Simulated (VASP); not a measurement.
Method: revPBE GGA, VASP's PBE PAW potentials (set 64) (plane waves; VASP).

VASP ran on this input.

File POSCAR:
```
K2S
1
    0.0000000000     3.8332359620     3.8332359620
    3.8332359620     0.0000000000     3.8332359620
    3.8332359620     3.8332359620     0.0000000000
K S
2 1
Direct
  0.2500000000   0.2500000000   0.2500000000
  0.7500000000   0.7500000000   0.7500000000
  0.0000000000   0.0000000000   0.0000000000
```

### INCAR
```
! general
SYSTEM = K2S
PREC   = Accurate
ENCUT  = 520
LREAL  = .False.
LASPH  = .True.

! electronic loop
EDIFF  = 1E-7
NELM   = 100
ALGO   = Normal

! smearing
ISMEAR = 0
SIGMA  = 0.05

! functional
GGA    = RE

! ions
ISIF   = 2

! output
LWAVE  = .False.
LCHARG = .False.
```

File KPOINTS:
```
Automatic
0
G
  5 5 5
```

POTCAR, in this order: K_sv S (PBE.64 set). Program: vasp_std.

Q: What will the output report for the number of irreducible k-points (NKPTS), largest plane-wave count, number of space-group operations, FFT grid (NGX, NGY, NGZ)?

A: 
```yaml
number of irreducible k-points (NKPTS): 10
largest_plane_wave_count: 3071
number_of_space_group_operations: 48
FFT grid (NGX, NGY, NGZ): 40 × 40 × 40
```

The compound is K2S in the antifluorite structure. This cell is one point of a volume scan, at 1.03 of the reference volume.
